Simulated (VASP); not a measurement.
Input:

```xyz
1
Lattice="-1.6793 1.6312 1.6036 1.6793 -1.6312 1.6036 1.6793 1.6312 -1.6036" Properties=species:S:1:pos:R:3 pbc="T T T"
Ta     0.0000     0.0000     0.0000
```

The numbers are results of PBE GGA, VASP's PBE PAW potentials (set 64) (plane waves; VASP 6.6.1), not measurements. Numerical set-up: 400 eV cut-off, 14×14×14 Γ-centred mesh, first-order Methfessel-Paxton smearing of 0.10 eV, potentials Ta_pv.

Problem. Give the stress tensor in GPa (positive for a compressed cell).

Solution. 
```
 4.83   0.00   0.00
 0.00   9.90   0.00
 0.00   0.00  11.70
```
The pressure is its mean diagonal, 8.81 GPa.

The compound is Ta in the bcc structure. The cell was not relaxed at this level, and the lattice is strained to body-centred orthorhombic (Immm).
